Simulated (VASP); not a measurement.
These are PBE GGA, VASP's PBE PAW potentials (set 64) (plane waves; VASP 6.6.1) values and carry that method's errors.

The input files of a VASP run:

### INCAR
```
SYSTEM = La2O3
PREC = Accurate
ENCUT = 400
EDIFF = 1E-6
NELM = 100
ALGO = Normal
LREAL = .FALSE.
LASPH = .TRUE.
ISMEAR = -1
SIGMA = 0.02
GGA = PE
LMAXMIX = 6
LWAVE = .FALSE.
LCHARG = .FALSE.
ISIF = 2
```

**POSCAR**
```
La2O3
1
    3.9307800000     0.0000000000     0.0000000000
   -1.9653900000     3.4041550000     0.0000000000
    0.0000000000     0.0000000000     6.1119500000
La O
2 3
Direct
  0.6659100000   0.3355480000   0.7571280000
  0.3244120000   0.6562180000   0.2464500000
  0.6729510000   0.3360020000   0.3514510000
  0.3363420000   0.6731520000   0.6466030000
  0.0003850000  -0.0009200000  -0.0016320000
```

KPOINTS:
```
Automatic
0
gamma
6 6 4
0 0 0
```

POTCAR, in this order: La O (PBE.64 set). Program: vasp_std.

What VASP printed:

**OSZICAR**
```
       N       E                     dE             d eps       ncg     rms          rms(c)
DAV:   1     0.444390133004E+03    0.44439E+03   -0.13464E+04  3712   0.206E+03
DAV:   2     0.821629599584E+02   -0.36223E+03   -0.35733E+03  5376   0.393E+02
DAV:   3    -0.299230687097E+02   -0.11209E+03   -0.11006E+03  6816   0.202E+02
DAV:   4    -0.464768422402E+02   -0.16554E+02   -0.16547E+02  6360   0.845E+01
DAV:   5    -0.474415118345E+02   -0.96467E+00   -0.96431E+00  6944   0.250E+01    0.147E+01
DAV:   6    -0.419074912209E+02    0.55340E+01   -0.49215E+01  5568   0.422E+01    0.750E+00
DAV:   7    -0.418618412366E+02    0.45650E-01   -0.51229E+00  6840   0.240E+01    0.357E+00
DAV:   8    -0.418532194582E+02    0.86218E-02   -0.47513E-01  6448   0.610E+00    0.128E+00
DAV:   9    -0.418544490288E+02   -0.12296E-02   -0.73625E-02  6768   0.233E+00    0.392E-01
DAV:  10    -0.418567666038E+02   -0.23176E-02   -0.39380E-02  5944   0.137E+00    0.210E-01
DAV:  11    -0.418572850576E+02   -0.51845E-03   -0.12575E-02  6200   0.855E-01    0.125E-01
DAV:  12    -0.418575628075E+02   -0.27775E-03   -0.23123E-03  5952   0.352E-01    0.483E-02
DAV:  13    -0.418576130575E+02   -0.50250E-04   -0.89013E-04  6432   0.210E-01    0.224E-02
DAV:  14    -0.418576200351E+02   -0.69776E-05   -0.10142E-04  6176   0.900E-02    0.445E-03
DAV:  15    -0.418576206045E+02   -0.56942E-06   -0.88846E-06  5584   0.278E-02
   1 F= -.41857621E+02 E0= -.41857621E+02  d E =-.831496E-12
```

OUTCAR:
```
------------------------ aborting loop because EDIFF is reached ----------------------------------------
  FORCE on cell =-STRESS in cart. coord.  units (eV):
  Direction    XX          YY          ZZ          XY          YZ          ZX
  --------------------------------------------------------------------------------------
  Total       -0.8796588     -1.3090659     -1.0848706      0.1716704     -0.1597431     -0.0792992
  in kB      -17.2328444    -25.6450904    -21.2530204      3.3630867     -3.1294279     -1.5535001
  external PRESSURE =     -21.3769851 kB  Pullay stress =       0.0000000 kB
  volume of cell :       81.78
      direct lattice vectors                 reciprocal lattice vectors
     3.930780000  0.000000000  0.000000000     0.254402434  0.146879328  0.000000000
    -1.965390000  3.404155000  0.000000000     0.000000000  0.293758657  0.000000000
     0.000000000  0.000000000  6.111950000     0.000000000  0.000000000  0.163613904
 POSITION                                       TOTAL-FORCE (eV/Angst)
 -----------------------------------------------------------------------------------
      1.95806      1.14226      4.62753         0.040275      0.028153     -0.201886
     -0.01453      2.23387      1.50629         0.180185      0.270961      0.084487
      1.98485      1.14380      2.14805        -0.228788     -0.193330      0.098821
     -0.00092      2.29151      3.95201        -0.008082     -0.151945      0.008056
     -1.96207      3.40102      6.10198         0.016410      0.046161      0.010521
 -----------------------------------------------------------------------------------
    total drift:                                0.000055     -0.000566      0.000098
  FREE ENERGIE OF THE ION-ELECTRON SYSTEM (eV)
  ---------------------------------------------------
  free  energy   TOTEN  =       -41.8576206045 eV

  energy  without entropy=      -41.8576206045  energy(sigma->0) =      -41.85762060
```
(Selected blocks of OUTCAR.)

At this cut-off the stress carries a Pulay error, which pulls relaxed volumes low.

The structure comes from a computed database's La2O3 entry; how it stands against other phases isn't given here. The cell was not relaxed at this level, atoms are displaced from their ideal sites.
